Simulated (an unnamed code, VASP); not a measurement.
**SnGe: VASP beside the unnamed code**

Wanted: the spread between two codes on one cell, functional and k mesh. The cell is generated by rule, not measured, and may not be a known phase. The cell is taken from a series of runs on this material, whose earlier steps may have relaxed, scaled, displaced or heated it; both programs get it as it stands.

Program: the unnamed code. Level of theory: plane waves, with VASP 6.6.1 beside it; PBEsol. Results are calculated unless marked as measured.

### 1. The starting structure

The structure is orthorhombic, space group Cmcm (No. 63). Conventional cell: a = 5.647 Å, b = 6.091 Å, c = 5.253 Å, α = 90.00°, β = 90.00°, γ = 90.00°. Nearest to Ge lie 5 Sn at 2.83 to 3.02 Å and 2 Ge at 2.97 Å. Nearest to Sn lie 5 Ge at 2.83 to 3.02 Å and 2 Sn at 3.15 Å. Farther neighbours are not listed.

### 2. VASP: relaxation of cell and atoms, PBEsol, pair 1

The relaxed volume is the usual yardstick between codes: in a stiff, nearly cubic crystal its relative difference is about their pressure difference at one cell divided by the bulk modulus.

Lines of VASP's logs that name or quote its potential files are left out.

INCAR reads:

```
SYSTEM = SnGe
PREC = Accurate
ENCUT = 500
EDIFF = 1E-07
NELM = 120
ISMEAR = 1
SIGMA = 0.2
LREAL = .FALSE.
ALGO = Normal
GGA = PS
NBANDS = 34
LORBIT = 11
LWAVE = .FALSE.
LCHARG = .FALSE.
ISIF = 3
IBRION = 2
NSW = 80
EDIFFG = -0.005
LASPH = .TRUE.
GGA_COMPAT = .FALSE.
NELMIN = 4
KPAR = 2
```

POSCAR reads:

```
SnGe
1.0
    2.8236820000     -3.0453210000      0.0000000000
    2.8236820000      3.0453210000      0.0000000000
    0.0000000000      0.0000000000      5.2534540000
Ge Sn
2 2
Direct
    0.3867996182      0.6132003818      0.2500000952
    0.6132003818      0.3867996182      0.7500000952
    0.1431108576      0.8568891424      0.7500000952
    0.8568891424      0.1431108576      0.2500000952
```

KPOINTS reads:

```
Automatic mesh
0
Gamma
10 10 8
0 0 0
```

The projector-augmented-wave data sets are Ge_d and Sn_d (PBE family, release 64).

Run with:

```console
> mpirun -np 2 vasp_std
```

Numbers of over 12 decimals in the logs are rounded to 6 here.

The log of the run:

```text
[banner, memory and clock lines left out]
running    2 mpi-ranks, on    1 nodes
 distrk:  each k-point on    1 cores,    2 groups
 distr:  one band on    1 cores,    1 groups

 POSCAR found type information on POSCAR GeSn
 POSCAR found :  2 types and       4 ions
|                                                                             |
|               ----> ADVICE to this user running VASP <----                  |
|                                                                             |
|     You enforced a specific xc type in the INCAR file but a different       |
|     [... a line on the potential file left out ...]
|     I HOPE YOU KNOW WHAT YOU ARE DOING!                                     |
|                                                                             |

 LDA part: xc-table for (Slater+PW92), standard interpolation
 POSCAR, INCAR and KPOINTS ok, starting setup
 FFT: planning ... GRIDC
 FFT: planning ... GRID_SOFT
 FFT: planning ... GRID
 WAVECAR not read
 entering main loop
       N       E                     dE             d eps       ncg     rms          rms(c)
DAV:   1     0.498670738445E+03    0.49867E+03   -0.28168E+04 11792   0.373E+03
DAV:   2     0.723662280608E+02   -0.42630E+03   -0.41974E+03 10548   0.743E+02
DAV:   3    -0.129797942837E+02   -0.85346E+02   -0.84355E+02 11746   0.228E+02
DAV:   4    -0.179631945299E+02   -0.49834E+01   -0.49593E+01 12230   0.626E+01
DAV:   5    -0.180782649713E+02   -0.11507E+00   -0.11501E+00 13230   0.101E+01    0.330E+00
DAV:   6    -0.179806438811E+02    0.97621E-01   -0.18371E-01 13334   0.429E+00    0.183E+00
DAV:   7    -0.179584496632E+02    0.22194E-01   -0.93774E-02 12722   0.298E+00    0.318E-01
DAV:   8    -0.179567541904E+02    0.16955E-02   -0.13079E-02 12742   0.117E+00    0.847E-02
DAV:   9    -0.179567478350E+02    0.63554E-05   -0.91800E-04 13186   0.276E-01    0.460E-02
DAV:  10    -0.179567528749E+02   -0.50399E-05   -0.88864E-05 14708   0.848E-02    0.204E-02
DAV:  11    -0.179567514991E+02    0.13759E-05   -0.18522E-05 13656   0.445E-02    0.308E-03
DAV:  12    -0.179567507037E+02    0.79539E-06   -0.32028E-06 12382   0.224E-02    0.183E-03
DAV:  13    -0.179567507055E+02   -0.18499E-08   -0.13707E-07  7500   0.320E-03
   1 F= -.17956751E+02 E0= -.17957235E+02  d E =-.179568E+02
 curvature:   0.00 expect dE= 0.000E+00 dE for cont linesearch  0.000E+00
 trial: gam= 0.00000 g(F)=  0.263E-07 g(S)=  0.210E-04 ort = 0.000E+00 (trialstep = 0.100E+01)
 search vector abs. value=  0.211E-04
 bond charge predicted
       N       E                     dE             d eps       ncg     rms          rms(c)
DAV:   1    -0.179572089015E+02   -0.45820E-03   -0.83250E-03 12850   0.128E+00    0.119E-01
DAV:   2    -0.179568613893E+02    0.34751E-03   -0.58299E-04 12990   0.338E-01    0.577E-02
DAV:   3    -0.179567665384E+02    0.94851E-04   -0.23870E-04 13614   0.198E-01    0.119E-02
DAV:   4    -0.179567632380E+02    0.33004E-05   -0.15641E-05 12482   0.507E-02    0.444E-03
DAV:   5    -0.179567634593E+02   -0.22134E-06   -0.85935E-07 13564   0.896E-03    0.193E-03
DAV:   6    -0.179567634928E+02   -0.33446E-07   -0.54371E-08  5814   0.281E-03
   2 F= -.17956763E+02 E0= -.17957250E+02  d E =-.127873E-04
 trial-energy change:   -0.000013  1 .order   -0.000004   -0.000021    0.000014
 step:   0.8279(harm=  0.6029)  dis= 0.00002  next Energy=   -17.956765 (dE=-0.139E-04)
 reached required accuracy - stopping structural energy minimisation
```

From OUTCAR (step 2):

```text
ion  position               nearest neighbor table
   1  0.387  0.613  0.250-   4 2.83   4 2.83   4 2.86   3 3.02   3 3.02   4 3.23
   2  0.613  0.387  0.750-   3 2.83   3 2.83   3 2.86   4 3.02   4 3.02   3 3.23
   3  0.143  0.857  0.750-   2 2.83   2 2.83   2 2.86   1 3.02   1 3.02   4 3.15   4 3.15   2 3.23

  LATTYP: Found a base centered orthorhombic cell.
 ALAT       =     5.6473640000
 B/A-ratio  =     1.0784929039
 C/A-ratio  =     0.9302488736

 Subroutine GETGRP returns: Found  8 space group operations
 (whereof  4 operations were pure point group operations)

The static configuration has the point symmetry C_2h.
 The point group associated with its full space group is D_2h.

 Found    155 irreducible k-points:

   k-points           NKPTS =    155   k-points in BZ     NKDIM =    155   number of bands    NBANDS=     34

   dimension x,y,z NGX =    30 NGY =   30 NGZ =   40
   dimension x,y,z NGXF=    60 NGYF=   60 NGZF=   80

   ENCUT  =  500.0 eV  36.75 Ry    6.06 a.u.   7.57  7.57  9.58*2*pi/ulx,y,z

   NELECT =      56.0000    total number of electrons

 k-points in reciprocal lattice and weights: Automatic mesh
   0.00000000  0.00000000  0.00000000       0.001
   0.10000000  0.00000000  0.00000000       0.005
   0.20000000  0.00000000  0.00000000       0.005
   0.30000000  0.00000000  0.00000000       0.005
   0.40000000  0.00000000  0.00000000       0.005
   0.50000000  0.00000000  0.00000000       0.003
   0.10000000  0.10000000  0.00000000       0.003
   0.20000000  0.10000000  0.00000000       0.005
   0.30000000  0.10000000  0.00000000       0.005
[...]
-0.40000000  0.40000000  0.50000000       0.003
   0.50000000  0.50000000  0.50000000       0.001

 average (electrostatic) potential at core
       1 -71.4291       2 -71.4291       3 -99.2567       4 -99.2567

 E-fermi :   7.4609

 k-point     1 :       0.0000    0.0000    0.0000
  band No.  band energies     occupation
    ...
     23       2.3250      2.00000
     24       3.0088      2.00000
     25       3.0389      2.00000
     26       5.4479      2.00000
     27       5.5520      2.00000
     28       8.1349     -0.00002
     29       8.2486     -0.00000
     30       9.5853     -0.00000
     31       9.8358     -0.00000
     32      11.3069     -0.00000
    ...

 k-point     2 :       0.1000    0.0000    0.0000
  band No.  band energies     occupation
    ...
     24       2.4171      2.00000
     25       3.5015      2.00000
     26       5.3296      2.00000
     27       6.2865      2.00000
     28       7.4762      0.87108
     29       8.7558     -0.00000
     30       8.7958     -0.00000
     31      10.4396     -0.00000
     32      10.7913     -0.00000
     33      12.1744      0.00000
    ...

 k-point     3 :       0.2000    0.0000    0.0000
  band No.  band energies     occupation
    ...
     23       0.8058      2.00000
     24       2.6914      2.00000
     25       3.5253      2.00000
     26       5.6135      2.00000
     27       6.4046      2.00000
     28       7.6737     -0.06112
     29       7.9311     -0.00439
     30       9.0734     -0.00000
     31       9.9633     -0.00000
     32      10.9879     -0.00000
    ...

  Total        0.0165663      0.0159766      0.0162441      0.0000000     -0.0000000      0.0000000
  in kB        0.2940260      0.2835602      0.2883071      0.0000000     -0.0000000      0.0000000
  external PRESSURE =       0.2886311 kB  Pullay stress =       0.0000000 kB

  energy-cutoff  :      500.00
  volume of cell :       90.27
      direct lattice vectors                 reciprocal lattice vectors
     2.823069201 -3.044358277  0.000000000     0.177112201 -0.164238225 -0.000000000
     2.823069201  3.044358277  0.000000000     0.177112201  0.164238225  0.000000000
     0.000000000 -0.000000000  5.251739115     0.000000000  0.000000000  0.190413114

 POSITION                                       TOTAL-FORCE (eV/Angst)
 -----------------------------------------------------------------------------------
      2.82307      0.68926      1.31294         0.000000      0.001155      0.000000
      2.82307     -0.68926      3.93880         0.000000     -0.001155      0.000000
      2.82307      2.17301      3.93880         0.000000      0.001135      0.000000
      2.82307     -2.17301      1.31294         0.000000     -0.001135      0.000000
 -----------------------------------------------------------------------------------
    total drift:                               -0.000000     -0.000000     -0.000504

  FREE ENERGIE OF THE ION-ELECTRON SYSTEM (eV)
  ---------------------------------------------------
  free  energy   TOTEN  =       -17.9567634928 eV

  energy  without entropy=      -17.9582242083  energy(sigma->0) =      -17.95725040

 reached required accuracy - stopping structural energy minimisation

 total charge
# of ion       s       p       d       tot
------------------------------------------
    1        1.227   1.001  10.010  12.237
    2        1.227   1.001  10.010  12.237
    3        1.226   1.018   9.998  12.241
    4        1.226   1.018   9.998  12.241
--------------------------------------------------
tot          4.905   4.037  40.014  48.956

[... 3 further parts left out ...]
```

### 3. The unnamed code: relaxation of cell and atoms, PBEsol, pair 1

The unnamed code runs on its PAW soft_1 files.

The same cell, functional, mesh and smearing now go to the unnamed code, which takes its cutoff from its data sets.

input.yaml reads:

```yaml
crystal:
  lattice:
    - [2.8236822977, -3.0453207266, 0.0]
    - [2.8236822977, 3.0453207266, 0.0]
    - [0.0, 0.0, 5.2534543736]
  atoms:
    - { symbol: Ge, position: [0.3867996263, 0.6132003737, 0.25] }
    - { symbol: Ge, position: [0.6132003737, 0.3867996263, 0.75] }
    - { symbol: Sn, position: [0.1431107585, 0.8568892415, 0.75] }
    - { symbol: Sn, position: [0.8568892415, 0.1431107585, 0.25] }
kpoints:
  mp_grid: { grid: [10, 10, 8] }
hamiltonian:
  xc: pbesol
  pseudopotentials: { kind: paw, paw: { folder: soft_1 }, xc_functional: pbe }
scf:
  occupations: { method: methfessel_paxton, width: 0.2 }
output:
  forces: true
  stress: true
  eigenvalues: true
relax:
  adjacent_minimum: "off"
  f_tol: 0.001
  max_steps: 60
  cell: { stress_tol: 0.01 }
```

Run with:

```console
> dft run input.yaml --threads 4 --pin off --max-ram 10240MiB --backend cpu --events-out ev --progress --plain --runs-dir out
```

The log of the run:

```text
Engine: dft, aarch64-unknown-linux-gnu
Pseudopotentials: kind: paw
Pseudopotential: Ge, paw, valence charge 14, recommended cutoff 420 eV (normal), soft_1/Ge.paw
Pseudopotential: Sn, paw, valence charge 14, recommended cutoff 420 eV (normal), soft_1/Sn.paw
Functional definition: PBEsol
  exchange = pbesol_x
  correlation = pbesol_c
Crystal: 4 atoms, lattice volume = 90.349 Å³
Basis set: ecut = 420 eV, 1755 PW (Γ), exchange–correlation on 60×60×72 points (8 copies of the dense FFT grid, shifted against one another)
Bands: 34, of which v1, the nominal top of the filled ones, is band 28 counted from 1 (27 counted from 0)
Symmetry: 8 space group operations
Space group: Cmcm (ITA 63), of the structure as read, at distance tolerance 4.5e-5 Å
k-points: 155 of 800
Non-local potential: Ge, projectors of the file, l = 0: 2, l = 1: 2, l = 2: 3, l = 3: 1
Non-local potential: Sn, projectors of the file, l = 0: 2, l = 1: 2, l = 2: 2, l = 3: 1
PAW form: soft (Blöchl's): semilocal exchange-correlation on the pseudo side does not see the compensation charge
PAW frozen core: Ge, regenerated for the run's functional, and the local potential with it (the file was generated under x = pbe(κ = 0.804, μ = 0.219515), c = pbe(β = 0.066725))
PAW frozen core: Sn, regenerated for the run's functional, and the local potential with it (the file was generated under x = pbe(κ = 0.804, μ = 0.219515), c = pbe(β = 0.066725))
PAW one-centre angular grid: Ge, 590 points (default); XC on 64 Gauss nodes
PAW one-centre angular grid: Sn, 590 points (default); XC on 64 Gauss nodes
Initial density: superposition of atomic densities (chi_scale 0.1, normalization cell, long waves kept (reshape's long-wave potential 0.00 eV rms))
Initial wavefunctions: pseudopotential atomic-orbital guess
Functional: x = pbesol(κ = 0.804, μ = 0.123457), c = pbesol(β = 0.046)
SCF iter   1: F=—  HF=-20406.334672 eV  |F-HF|=—  |Δ(HF+E_count)|=         —  Δρ=1.66e-2  dr2=2.44e-1  ethr=3.10e-3  ⟨swp⟩=6.0  Hψ=20906  notcnv=0
preconditioner: auto → Kerker (q_TF=auto, 2.519 Å⁻¹)  [metal: Δε(μ)=0.016 eV  Ē_g=20.587 eV  σ=0.200 eV  W_gap=0.07  n_scr=24 (ndim 8)  ℏωp=29.2 eV  f_vac=0.000  D(μ)=1.58/eV (n_scr^D=6)]
SCF iter   2: F=—  HF=-20406.295378 eV  |F-HF|=—  |Δ(HF+E_count)|=   3.93e-2  S|Δr|=    0.00e0  Δρ=1.07e-2  dr2=9.69e-2  ethr=4.35e-4  ⟨swp⟩=1.0  Hψ=6510  notcnv=0
SCF iter   3: F=—  HF=-20406.282812 eV  |F-HF|=—  |Δ(HF+E_count)|=   1.26e-2  S|Δr|=    0.00e0  Δρ=2.02e-3  dr2=3.30e-3  ethr=1.73e-4  ⟨swp⟩=3.0  Hψ=9645  notcnv=0
SCF iter   4: F=—  HF=-20406.280693 eV  |F-HF|=—  |Δ(HF+E_count)|=   2.12e-3  S|Δr|=    0.00e0  Δρ=6.06e-4  dr2=2.44e-4  ethr=5.90e-6  ⟨swp⟩=2.0  Hψ=9479  notcnv=0
SCF iter   5: F=—  HF=-20406.280619 eV  |F-HF|=—  |Δ(HF+E_count)|=   7.39e-5  S|Δr|=    0.00e0  Δρ=1.95e-4  dr2=2.39e-5  ethr=4.36e-7  ⟨swp⟩=2.0  Hψ=9483  notcnv=0
SCF iter   6: F=—  HF=-20406.280639 eV  |F-HF|=—  |Δ(HF+E_count)|=   2.02e-5  S|Δr|=    0.00e0  Δρ=2.89e-5  dr2=1.09e-6  ethr=4.28e-8  ⟨swp⟩=3.0  Hψ=9929  notcnv=0  defer=25
SCF iter   7: F=-20406.280639 eV  HF=-20406.280639 eV  |F-HF|=8.05e-8  |Δ(HF+E_count)|=   2.98e-7  S|Δr|=    0.00e0  Δρ=9.80e-6  dr2=8.70e-8  ethr=1.79e-10  ⟨swp⟩=9.4  Hψ=26560  notcnv=0
SCF 1 converged in 7 iterations: F = -20406.280639 eV  dr2 = 8.70e-8
  greatest PAW one-centre occupation: 0.998 electrons in one spin orbital (limit 2), on the Ge atom at site 1 (counted from 0), in its partial waves of l = 2
relax step   1: F+E_penalty+E_count = -20406.28063873 eV  Δ(F+E_penalty+E_count) = +0.000e0 eV  max|allowed force component| = 1.068e-3 eV/Å  Δτ_max = 0.0000 Å  P = -0.002 GPa  Ω = 90.349 Å³  (7 SCF iters, dr2 threshold 1.00e-7 eV, accepted)
[...]
relax step   2: F+E_penalty+E_count = -20406.28064085 eV  Δ(F+E_penalty+E_count) = -2.115e-6 eV  max|allowed force component| = 2.350e-4 eV/Å  Δτ_max = 0.0002 Å  P = +0.003 GPa  Ω = 90.343 Å³  energy of the carried Pulay correction = +6.237e-7 eV  (5 SCF iters, dr2 threshold 9.19e-10 eV, accepted)
[...]
relax step   3: F+E_penalty+E_count = -20406.28064040 eV  Δ(F+E_penalty+E_count) = +4.450e-7 eV  max|allowed force component| = 2.364e-4 eV/Å  Δτ_max = 0.0000 Å  P = +0.003 GPa  Ω = 90.343 Å³  stress off target by 6.74e-3 GPa  SCF on the basis re-selected at this cell (its energy is not comparable with the rows above)  (6 SCF iters)
basis re-selected at this cell: Δ(F+E_penalty+E_count) = +4.450e-7 eV, ΔP = +0.000 GPa vs the last step (what re-selecting the basis moved, of the pressure what is left beyond the Pulay correction that the steps carried, after the strain that the cell walked since its last selection, with what the two solves' SCF thresholds leave and, on support functions, any second-order correction that the steps lacked; it is no m [...]
SCF converged after 6 iterations
Stability not checked: this state was not tested for a lower state beside it, because cold or Methfessel-Paxton smearing, or corrected tetrahedra, fill the levels in a way that the test cannot read (fill_not_monotonic; see scf.lower_state_search)
Free energy (F): -20406.280640 eV
Harris-Foulkes:  -20406.280640 eV  (|F-HF|=0.00e0)
Internal energy: -20406.282083 eV  (E = F + TS)
E sigma→0 (E₀):  -20406.281001 eV
Entropy (-TS):   0.001442 eV (0.361 meV/atom)
Fermi energy:    10.935929 eV
--- Per-component energies (eV) ---
  E_band       = -384.283678
  E_kinetic    = 521.130661
  E_local      = -5940.972147  (includes V_loc(G=0)·N_el)
  E_nonlocal   = 726.676961
  E_hartree    = 2909.531564
  E_xc         = -393.287555
  E_vxc        = -293.010309  (∫ρ·V_xc dr)
  E_paw        = -12529.194672  (= ΣΔE_a)
  E_vpaw       = -1217.172616  (= ΣTr[D̂ρ^β])
  E_aug_tail   = 0.000613  (compensation charges beyond the density's cutoff)
  E_ewald      = -5702.573062
  E_core_change = 2.405555  (= ΣΔE_core)
  E_smearing   = 0.001442  (= −TS)
  E_closure    = 0.000000  (closes the sum)
  Σ components = -20406.280640   (vs F -20406.280640, Δ=0.00e0)
--- Forces (eV/Å), atoms counted from 1 ---
  atom   1  Ge     0.00000000    -0.00021154     0.00000000
  atom   2  Ge     0.00000000     0.00021154    -0.00000000
  atom   3  Sn     0.00000000     0.00023641     0.00000000
  atom   4  Sn     0.00000000    -0.00023641    -0.00000000
  max |Σ_I F_I| component: 0.00e0 eV/Å
--- Stress (GPa, compression-positive) ---
       -0.003806      -0.000000      -0.000000
       -0.000000       0.005530       0.000000
       -0.000000       0.000000       0.006738
  P = ⅓ Tr σ = 0.0028 GPa (0.028 kbar)
--- Band table (eV; the first three rows and the last of 155) ---
  k-point 0: bands = [... 24 lower, 6.5127, 8.9269, 9.0304, 11.6082, 11.7217, 13.0586, 13.3076, 14.7803, ... 2 higher]
  k-point 1: bands = [... 24 lower, 6.7031, 8.9547, 9.0514, 10.8868, 11.0150, 13.8505, 14.1479, 14.9410, ... 2 higher]
  k-point 2: bands = [... 24 lower, 8.0209, 9.0265, 9.1025, 9.8778, 10.0088, 14.7107, 14.7405, 14.7565, ... 2 higher]
  k-point 154: bands = [... 24 lower, 5.9360, 5.9360, 6.8443, 6.8443, 14.0660, 14.0660, 15.4637, 15.4637, ... 2 higher]
--- Relaxed structure (2 steps of the walk, 2 accepted, 1 SCFs on fresh bases) ---
  F+E_penalty+E_count = -20406.28064040 eV   max|allowed force component| = 2.364e-4 eV/Å   (the final SCF, on the basis selected at the relaxed cell)
  cell:  # Å, volume = 90.3434 Å³
    - [2.824102, -3.045203, 0.0]
    - [2.824102, 3.045203, 0.0]
    - [0.0, 0.0, 5.252543]
  atoms:
    - { symbol: Ge, position: [0.386833, 0.613167, 0.25] }
    - { symbol: Ge, position: [0.613167, 0.386833, 0.75] }
    - { symbol: Sn, position: [0.143127, 0.856873, 0.75] }
    - { symbol: Sn, position: [0.856873, 0.143127, 0.25] }
```

Elapsed: 17 s, on 4 threads of Arm Neoverse V2, shared host; peak memory 0.66 GiB.

### 4. Differences

Known differences besides the potentials themselves: the cutoff is 420 eV in the unnamed code and 500 eV in VASP; the unnamed code makes its cores anew for this functional, VASP keeps those of its PBE data sets; the unnamed code adds a Pulay correction to the stress that steers its cell, VASP none. Total energies have different zeros and are not compared.

Compared:

```tsv
quantity	unnamed code	VASP	difference
volume (Å³)	90.34	90.27	+0.08 %
edge a after relaxation, in the typed setting (Å)	4.153	4.152	+0.03 %
edge c after relaxation, in the typed setting (Å)	5.253	5.252	+0.02 %
```

[end of part 1 of 2]

[Lines on the potential files, build, host, timing and source positions are cut from VASP's logs without a mark.]

[Logs are printed without paths, hosts, clocks, repeated set-up lines and the standing remarks that a program may print on its own settings, such as how far it seeks lower states.]

[Hosts, paths, dates, database ids (printed as entryN), source tags and the programs' standing remarks are cut or masked in the printed files.]

[VASP runs that did not converge can be left out without a line of their own.]
